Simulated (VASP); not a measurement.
# A VASP study of Au (Gold) (LDA): structure first, properties next, part 2 of 5

What structure and properties does LDA give Au (Gold), and how near are they to the measured ones? Left out of this account: 1 further run (phonons: it ended without a result to show). The start is a cell from a database of measured crystal structures.

VASP 6.6.1, plane waves and PAW; the level of theory is named at each step.

Still holding for the runs below: This run has no spin polarisation. Its electron count is odd, so without a moment it is a metal by construction. The k-mesh is coarse for a metal.

So far. Step 2 (Relaxing cell and atoms (LDA)): It ends with forces that vanish by symmetry and a pressure of 0.00 GPa. The volume lies -1.0 % from that of the database's start, which holds the thermal and zero-point expansion of its experiment.

The database entry behind the starting cell differs from later determinations by our own check (about 0.15 % short), so it need not match the best structure at ambient conditions.

## Step 3: Single point with fields (LDA)

Level of this step: LDA; plane waves and PAW (Au) (VASP).

The relaxed cell gets a fresh self-consistent run, on a basis set for its own volume, to fix the density and to check the remaining stress.

Contents of INCAR:

```
SYSTEM = Au
PREC = Accurate
ENCUT = 400
EDIFF = 1E-06
NELM = 100
ISMEAR = 1
SIGMA = 0.2
LREAL = .FALSE.
ALGO = Normal
GGA = CA
NBANDS = 11
LASPH = .TRUE.
LORBIT = 11
LWAVE = .FALSE.
LCHARG = .TRUE.
ISIF = 2
LELF = .TRUE.
LVHAR = .TRUE.
```

Contents of POSCAR:

```
Au
1.0
    0.0000000000      2.0295231611      2.0295231611
    2.0295231611      0.0000000000      2.0295231611
    2.0295231611      2.0295231611      0.0000000000
Au
1
Direct
    0.0000000000      0.0000000000      0.0000000000
```

Contents of KPOINTS:

```
Automatic mesh
0
Gamma
8 8 8
0 0 0
```

PAW data sets: Au (LDA family, release 64).

On the command line:

```console
$ mpirun -np 2 vasp_std
```

The log of the run:

```text
[banner, memory and clock lines left out]
running    2 mpi-ranks, on    1 nodes
 distrk:  each k-point on    2 cores,    1 groups
 distr:  one band on    1 cores,    2 groups

 POSCAR found type information on POSCAR Au
 POSCAR found :  1 types and       1 ions
 LDA part: xc-table for (Slater(with rela. corr.)+CA(PZ))
 , standard interpolation
|                                                                             |
|           W    W    AA    RRRRR   N    N  II  N    N   GGGG   !!!           |
|           W    W   A  A   R    R  NN   N  II  NN   N  G    G  !!!           |
|           W    W  A    A  R    R  N N  N  II  N N  N  G       !!!           |
|           W WW W  AAAAAA  RRRRR   N  N N  II  N  N N  G  GGG   !            |
|           WW  WW  A    A  R   R   N   NN  II  N   NN  G    G                |
|           W    W  A    A  R    R  N    N  II  N    N   GGGG   !!!           |
|                                                                             |
|     The number of bands has been changed from the values supplied in        |
|     The orbitals not found in the WAVECAR file will be initialized with     |
|     random numbers, which is usually adequate. For correlated               |
|     calculations, however, you should redo the groundstate calculation.     |
|     I found NBANDS = 11. Now, NBANDS = 12.                                  |
|                                                                             |

 POSCAR, INCAR and KPOINTS ok, starting setup
 FFT: planning ... GRIDC
 FFT: planning ... GRID_SOFT
 FFT: planning ... GRID
 WAVECAR not read
 entering main loop
       N       E                     dE             d eps       ncg     rms          rms(c)
DAV:   1     0.352593526835E+02    0.35259E+02   -0.47822E+03   808   0.655E+02
DAV:   2    -0.427844197596E+01   -0.39538E+02   -0.36862E+02   844   0.156E+02
DAV:   3    -0.472272451834E+01   -0.44428E+00   -0.44380E+00   832   0.155E+01
DAV:   4    -0.472412190531E+01   -0.13974E-02   -0.13973E-02   844   0.101E+00
DAV:   5    -0.472413164869E+01   -0.97434E-05   -0.97437E-05   864   0.799E-02    0.103E+01
DAV:   6    -0.442952487582E+01    0.29461E+00   -0.79567E-01   760   0.708E+00    0.637E+00
DAV:   7    -0.440656822942E+01    0.22957E-01   -0.65592E-02   796   0.200E+00    0.293E+00
DAV:   8    -0.440320582830E+01    0.33624E-02   -0.17250E-03   784   0.410E-01    0.254E-01
DAV:   9    -0.440320553897E+01    0.28933E-06   -0.10484E-05   812   0.250E-02    0.199E-02
DAV:  10    -0.440320554216E+01   -0.31913E-08   -0.10473E-06   732   0.694E-03
   1 F= -.44032055E+01 E0= -.44031964E+01  d E =-.273920E-04
```

Elapsed: 1.8 s, on 2 MPI ranks of Intel Xeon 6975P-C (Granite Rapids), shared host; peak memory 0.2 GiB; 2.4 s of CPU time.

Parts of OUTCAR (step 3):

```text
  LATTYP: Found a face centered cubic cell.
 ALAT       =     4.0590463222

The static configuration has the point symmetry O_h .

 Found     29 irreducible k-points:

   k-points           NKPTS =     29   k-points in BZ     NKDIM =     29   number of bands    NBANDS=     12

   ENCUT  =  400.0 eV  29.40 Ry    5.42 a.u.   4.68  4.68  4.68*2*pi/ulx,y,z

   NELECT =      11.0000    total number of electrons

 E-fermi :   9.5849

 k-point     1 :       0.0000    0.0000    0.0000
  band No.  band energies     occupation
    ...
      2       4.8066      2.00000
      3       4.8066      2.00000
      4       4.8066      2.00000
      5       6.3996      2.00000
      6       6.3996      2.00000
      7      24.0692      0.00000
      8      28.1359      0.00000
      9      28.1359      0.00000
     10      28.1359      0.00000
     11      33.2252      0.00000
    ...

 k-point     2 :       0.1250    0.0000    0.0000
  band No.  band energies     occupation
    ...
      2       4.6466      2.00000
      3       4.9773      2.00000
      4       4.9773      2.00000
      5       6.3371      2.00000
      6       6.3371      2.00000
      7      24.5841      0.00000
      8      25.5972      0.00000
      9      28.7889      0.00000
     10      28.7889      0.00000
     11      33.2329      0.00000
    ...

  Total       -0.0019547     -0.0019547     -0.0019547     -0.0000000      0.0000000      0.0000000
  in kB       -0.1873187     -0.1873187     -0.1873187     -0.0000000      0.0000000      0.0000000
  external PRESSURE =      -0.1873187 kB  Pullay stress =       0.0000000 kB

  energy-cutoff  :      400.00
  volume of cell :       16.72
      direct lattice vectors                 reciprocal lattice vectors
     0.000000000  2.029523161  2.029523161    -0.246363288  0.246363288  0.246363288
     2.029523161  0.000000000  2.029523161     0.246363288 -0.246363288  0.246363288
     2.029523161  2.029523161  0.000000000     0.246363288  0.246363288 -0.246363288

 POSITION                                       TOTAL-FORCE (eV/Angst)
 -----------------------------------------------------------------------------------
      0.00000      0.00000      0.00000         0.000000      0.000000      0.000000
 -----------------------------------------------------------------------------------
    total drift:                                0.000000      0.000000      0.000000

  FREE ENERGIE OF THE ION-ELECTRON SYSTEM (eV)
  ---------------------------------------------------
  free  energy   TOTEN  =        -4.4032055422 eV

  energy  without entropy=       -4.4031781501  energy(sigma->0) =       -4.40319641

[... 5 parts as in an earlier step ...]

[... 5 further parts left out ...]
```

This step gave:

```
SCF cycles : 10
bands      : 12
pressure   : -0.01873 GPa
```

Valence electrons inside each PAW sphere by angular momentum. Sphere charges, by row:

| atom | s (e) | p (e) | d (e) | tot (e) |
| --- | --- | --- | --- | --- |
| Au1 | 0.553 | 0.369 | 8.762 | 9.684 |

ELF in the ac plane of the conventional cell at fractional y = 0.000, with atoms of Au within 0.2 Å of it. It is the smooth field of the valence electrons, not physical close to the nuclei.

Ten even steps from '0' (0.01) to '9' (0.33), each cell a mean:
```
00597433458830
24896544557963
89976677766898
98767999987678
55579854698655
34589400269754
33598203049743
34588300059743
45579632489654
77668988997667
99876789876799
46986555557985
02697543458940
30497433359820
```
Columns run along a (4.1 Å), rows up along c (4.1 Å), edges of the conventional cell, whose origin can differ from the input's. Atoms in or near the plane, at fractional coordinates: Au at (0.00, 0.00), Au at (0.50, 0.50).

Valence density in the ac plane of the conventional cell at fractional y = 0.000, with atoms of Au within 0.2 Å of it. It is the smooth field of the valence electrons, not physical close to the nuclei.

Values in e/Å³, 14 rows by 14 columns, each cell a mean:
```
4.0 3.2 2.0 0.8 0.3 0.2 0.1 0.1 0.1 0.2 0.5 1.3 2.5 3.6
2.7 2.2 1.4 0.6 0.3 0.2 0.2 0.2 0.2 0.2 0.4 0.9 1.7 2.5
1.4 1.1 0.7 0.4 0.3 0.3 0.3 0.3 0.3 0.3 0.3 0.5 0.9 1.3
0.5 0.4 0.3 0.3 0.4 0.6 0.8 0.9 0.7 0.5 0.3 0.3 0.4 0.5
0.2 0.2 0.2 0.3 0.7 1.4 2.0 2.2 1.8 1.1 0.5 0.3 0.2 0.2
0.1 0.1 0.2 0.4 1.1 2.2 3.2 3.5 2.8 1.8 0.7 0.3 0.2 0.1
0.1 0.1 0.2 0.5 1.4 2.7 4.0 4.5 3.5 2.2 0.9 0.3 0.2 0.1
0.1 0.1 0.2 0.5 1.3 2.5 3.6 4.0 3.2 2.0 0.8 0.3 0.2 0.1
0.2 0.2 0.2 0.4 0.9 1.7 2.5 2.7 2.2 1.4 0.6 0.3 0.2 0.2
0.3 0.3 0.3 0.3 0.5 0.9 1.3 1.4 1.1 0.7 0.4 0.3 0.3 0.3
0.9 0.7 0.5 0.3 0.3 0.4 0.5 0.5 0.4 0.3 0.3 0.4 0.6 0.8
2.2 1.8 1.1 0.5 0.3 0.2 0.2 0.2 0.2 0.2 0.3 0.7 1.4 2.0
3.5 2.8 1.8 0.7 0.3 0.2 0.1 0.1 0.1 0.2 0.4 1.1 2.2 3.2
4.5 3.5 2.2 0.9 0.3 0.2 0.1 0.1 0.1 0.2 0.5 1.4 2.7 4.0
```
Columns run along a (4.1 Å), rows up along c (4.1 Å), edges of the conventional cell, whose origin can differ from the input's. Atoms in or near the plane, at fractional coordinates: Au at (0.00, 0.00), Au at (0.50, 0.50).

Electrostatic potential energy in the ac plane of the conventional cell at fractional y = 0.000, with atoms of Au within 0.2 Å of it. With pseudopotentials it is smooth inside the atoms' cores, unlike the true potential.

Ten even steps from '_' (-67 eV) to '@' (4 eV), each cell a mean:
```
____--##@@@@@@@@@@@@%%++::__
..::++%%@@@@@@@@@@@@@@**==::
==++##@@@@@@@@@@@@@@@@%%**++
%%%%@@@@@@%%##**##%%@@@@@@%%
@@@@@@@@##++--::--**%%@@@@@@
@@@@@@%%++::____..--##@@@@@@
@@@@@@%%==..______::**@@@@@@
@@@@@@%%++::______--##@@@@@@
@@@@@@@@**==::..::++%%@@@@@@
@@@@@@@@%%**++==++##@@@@@@@@
**##%%@@@@@@%%%%%%@@@@@@%%##
::--**%%@@@@@@@@@@@@@@##++--
__..--##@@@@@@@@@@@@%%++::__
____::**@@@@@@@@@@@@%%==..__
```
Columns run along a (4.1 Å; values clipped at the 3rd and 97th percentile), rows up along c (4.1 Å), edges of the conventional cell, whose origin can differ from the input's. Atoms in or near the plane, at fractional coordinates: Au at (0.00, 0.00), Au at (0.50, 0.50).

In this run the pressure is -0.02 GPa, small enough to go on.

## Step 4: Bands along the symmetry lines (LDA)

The mesh alone shows little of the dispersion and can miss band extrema, so KPOINTS_OPT adds a path through the symmetry points after the self-consistent cycle.

Contents of INCAR:

```
SYSTEM = Au
PREC = Accurate
ENCUT = 400
EDIFF = 1E-06
NELM = 100
ISMEAR = 1
SIGMA = 0.2
LREAL = .FALSE.
ALGO = Normal
GGA = CA
NBANDS = 16
LASPH = .TRUE.
LORBIT = 11
LWAVE = .FALSE.
LCHARG = .FALSE.
KPAR = 2
```

POSCAR is that of step 3.

KPOINTS is that of step 3.

Contents of KPOINTS_OPT:

```
Line mode
16
Line-mode
Reciprocal
  0.00000000   0.00000000   0.00000000 GAMMA
  0.50000000   0.00000000   0.50000000 X

  0.50000000   0.00000000   0.50000000 X
  0.50000000   0.25000000   0.75000000 W

  0.50000000   0.25000000   0.75000000 W
  0.37500000   0.37500000   0.75000000 K

  0.37500000   0.37500000   0.75000000 K
  0.00000000   0.00000000   0.00000000 GAMMA

  0.00000000   0.00000000   0.00000000 GAMMA
  0.50000000   0.50000000   0.50000000 L

  0.50000000   0.50000000   0.50000000 L
  0.62500000   0.25000000   0.62500000 U

  0.62500000   0.25000000   0.62500000 U
  0.50000000   0.25000000   0.75000000 W

  0.50000000   0.25000000   0.75000000 W
  0.50000000   0.50000000   0.50000000 L

  0.50000000   0.50000000   0.50000000 L
  0.37500000   0.37500000   0.75000000 K

  0.62500000   0.25000000   0.62500000 U
  0.50000000   0.00000000   0.50000000 X
```

On the command line:

```console
$ mpirun -np 2 vasp_std
```

The log of the run:

```text
[... set-up lines as in an earlier step ...]
 entering main loop
       N       E                     dE             d eps       ncg     rms          rms(c)
DAV:   1     0.440011324035E+02    0.44001E+02   -0.43582E+03   984   0.489E+02
DAV:   2    -0.405684934149E+01   -0.48058E+02   -0.45817E+02  1288   0.149E+02
DAV:   3    -0.472186028357E+01   -0.66501E+00   -0.66329E+00  1136   0.156E+01
DAV:   4    -0.472411684336E+01   -0.22566E-02   -0.22565E-02  1192   0.104E+00
DAV:   5    -0.472413161830E+01   -0.14775E-04   -0.14775E-04  1176   0.753E-02    0.103E+01
DAV:   6    -0.442949662473E+01    0.29463E+00   -0.68055E-01  1208   0.531E+00    0.635E+00
DAV:   7    -0.440656496930E+01    0.22932E-01   -0.57892E-02  1272   0.153E+00    0.294E+00
DAV:   8    -0.440320837675E+01    0.33566E-02   -0.16086E-03  1088   0.312E-01    0.274E-01
DAV:   9    -0.440320604387E+01    0.23329E-05   -0.12481E-05  1248   0.211E-02    0.294E-02
DAV:  10    -0.440320553691E+01    0.50696E-06   -0.10564E-06  1048   0.517E-03
   1 F= -.44032055E+01 E0= -.44031964E+01  d E =-.274228E-04
 Start KPOINTS_OPT (optional k-point list driver)
k-point batch [1-29\160]
       N       E                     dE             ncg
DAV:   1     0.292289464195E+04   -0.70341E+04      960
DAV:   2     0.164311252902E+04   -0.12798E+04     1232
DAV:   3     0.162459945841E+04   -0.18513E+02     1232
DAV:   4     0.162452659094E+04   -0.72867E-01     1176
DAV:   5     0.162452604975E+04   -0.54120E-03     1256
DAV:   6     0.162452604512E+04   -0.46324E-05     1160
DAV:   7     0.162452604506E+04   -0.52705E-07     1008
[...]
k-point batch [146-160\160]
       N       E                     dE             ncg
DAV:   1     0.754111750444E+04   -0.53110E+04      504
DAV:   2     0.687190229415E+04   -0.66922E+03      656
DAV:   3     0.686240434016E+04   -0.94980E+01      696
DAV:   4     0.686237080246E+04   -0.33538E-01      624
DAV:   5     0.686237054933E+04   -0.25313E-03      704
DAV:   6     0.686237054708E+04   -0.22487E-05      616
DAV:   7     0.686237054706E+04   -0.18698E-07      600
```

The job ended after 5 s (2 MPI ranks; peak memory 0.22 GiB).

OUTCAR, selected parts (step 4):

```text
The static configuration has the point symmetry O_h .

 Found     29 irreducible k-points:

   k-points           NKPTS =     29   k-points in BZ     NKDIM =     29   number of bands    NBANDS=     16

   NELECT =      11.0000    total number of electrons

 E-fermi :   9.5849

 k-point     1 :       0.0000    0.0000    0.0000
  band No.  band energies     occupation
    ...
      2       4.8066      2.00000
      3       4.8066      2.00000
      4       4.8066      2.00000
      5       6.3996      2.00000
      6       6.3996      2.00000
      7      24.0693      0.00000
      8      28.1359      0.00000
      9      28.1359      0.00000
     10      28.1359      0.00000
     11      33.2252      0.00000
    ...

 k-point     4 :       0.3750    0.0000    0.0000
  band No.  band energies     occupation
    ...
      2       4.8913      2.00000
      3       4.8913      2.00000
      4       6.3197      2.00000
      5       7.2696      2.00000
      6       7.2696      2.00000
      7      15.9710      0.00000
      8      24.0654      0.00000
      9      27.8415      0.00000
     10      27.8415      0.00000
     11      33.8369      0.00000
    ...

  Total       -0.0018736     -0.0018736     -0.0018736      0.0000000      0.0000000     -0.0000000
  in kB       -0.1795441     -0.1795441     -0.1795441      0.0000000      0.0000000     -0.0000000
  external PRESSURE =      -0.1795441 kB  Pullay stress =       0.0000000 kB

 POSITION                                       TOTAL-FORCE (eV/Angst)
 -----------------------------------------------------------------------------------
      0.00000      0.00000      0.00000        -0.000000      0.000000     -0.000000
 -----------------------------------------------------------------------------------
    total drift:                                0.000000      0.000000      0.000000

  FREE ENERGIE OF THE ION-ELECTRON SYSTEM (eV)
  ---------------------------------------------------
  free  energy   TOTEN  =        -4.4032055369 eV

  energy  without entropy=       -4.4031781141  energy(sigma->0) =       -4.40319640

[... 12 parts as in an earlier step ...]

[... 1 further part left out ...]
```

Spin-orbit coupling is off here; with elements this heavy it splits and shifts levels by tenths of an eV or more.

This step gave:

```
bands    : 16
pressure : -0.01795 GPa
```

The electronic bands at the labelled points (eV, zero at the Fermi level; # counts the bands kept):

| point | #2 | #3 | #4 | #5 | #6 | #7 | #8 |
| --- | --- | --- | --- | --- | --- | --- | --- |
| Γ | -4.78 | -4.78 | -4.78 | -3.19 | -3.19 | 14.48 | 18.55 |
| 0.53 of the way | -6.06 | -4.01 | -3.34 | -3.34 | -2.55 | 14.41 | 14.41 |
| X | -6.92 | -1.98 | -1.60 | -1.60 | 0.93 | 5.93 | 10.00 |
| 0.53 of the way | -6.44 | -3.48 | -2.62 | -1.60 | 3.36 | 5.24 | 8.85 |
| W | -5.27 | -5.27 | -3.36 | -1.60 | 4.80 | 6.36 | 6.36 |
| 0.47 of the way | -5.85 | -4.47 | -3.13 | -1.78 | 4.29 | 5.20 | 7.43 |
| K | -5.97 | -3.91 | -2.89 | -2.07 | 3.89 | 4.72 | 7.57 |
| 0.47 of the way | -5.43 | -4.68 | -3.85 | -3.70 | -1.55 | 10.64 | 12.72 |
| Γ | -4.78 | -4.78 | -4.78 | -3.19 | -3.19 | 14.48 | 18.55 |
| 0.53 of the way | -4.83 | -4.50 | -4.50 | -2.94 | -2.94 | 10.65 | 15.50 |
| L | -4.81 | -4.81 | -1.94 | -1.94 | -1.07 | 3.19 | 13.94 |
| 0.53 of the way | -5.33 | -4.15 | -4.05 | -2.07 | 2.26 | 3.17 | 12.13 |
| U | -5.97 | -3.91 | -2.89 | -2.07 | 3.89 | 4.72 | 7.57 |
| 0.53 of the way | -5.85 | -4.47 | -3.13 | -1.78 | 4.29 | 5.20 | 7.43 |
| W | -5.27 | -5.27 | -3.36 | -1.60 | 4.80 | 6.36 | 6.36 |
| 0.53 of the way | -5.41 | -4.21 | -4.01 | -2.08 | 2.37 | 3.13 | 12.79 |
| L | -4.81 | -4.81 | -1.94 | -1.94 | -1.07 | 3.19 | 13.94 |
| 0.53 of the way | -5.33 | -4.15 | -4.05 | -2.07 | 2.26 | 3.17 | 12.13 |
| K | -5.97 | -3.91 | -2.89 | -2.07 | 3.89 | 4.72 | 7.57 |
| jump to U | -5.97 | -3.91 | -2.89 | -2.07 | 3.89 | 4.72 | 7.57 |
| 0.47 of the way | -6.65 | -2.69 | -2.30 | -1.74 | 2.45 | 5.39 | 8.79 |
| X | -6.92 | -1.98 | -1.60 | -1.60 | 0.93 | 5.93 | 10.00 |

The electronic bands as a text plot (rows in eV, shown from -8.0 to 6.4 only):

```
    6.1 |        **   *  *                        *             *
    5.5 |          * * *                *        * *           *
    4.9 |           *** *                     *** *          **
    4.3 |           *  *                        **  *       *
    3.7 |               *                *   ***   **        **
    3.1 |                *                ****       ********
    2.5 |          *      *                          *     *
    1.9 |                                   *                  *
    1.3 |         *                                   *         *
    0.7 |        *         *                              *
    0.1 |                                  *           * *
   -0.5 |       *           *
   -1.1 |                                **             *
   -1.7 |       *********    *           ***    ****   ****   ***
   -2.3 |    **** **     **   *        ** * ****    ***    *** *
   -2.9 |**** *    **  *** **  ***** ** *  *  ***      * *   **
   -3.5 |*** **      **   ** ****   *        *   **** *   * * *
   -4.1 |  ***      *   **  ****       *    * ***    **    * *
   -4.7 |**          * *  * **************** *   *  *  **** *
   -5.3 | **          *   ******     *      **    ** **   ***
   -5.9 |   **      ****** *                  *******        *
   -6.5 |     **   **  **** *               *****    *     *****
   -7.1 |     ******         *             *          ** **    **
   -7.7 |    *                         ****             *
         Γ       X    W  K        Γ      L     U  W     L   K|U X
```

There is no gap at this level.

(Part 2 of 5 ends here.)

[Lines on the potential files, build, host, timing and source positions are cut from VASP's logs without a mark.]

[Logs are printed without paths, hosts, clocks, repeated set-up lines and the standing remarks that a program may print on its own settings, such as how far it seeks lower states.]

[Hosts, paths, dates, database ids (printed as entryN), source tags and the programs' standing remarks are cut or masked in the printed files.]

[A measured line is paired with the nearest computed mode of its activity, which favours agreement.]

[In band tables of VASP the shares of atoms and orbitals are scaled to a sum of 1 inside the atoms' spheres.]
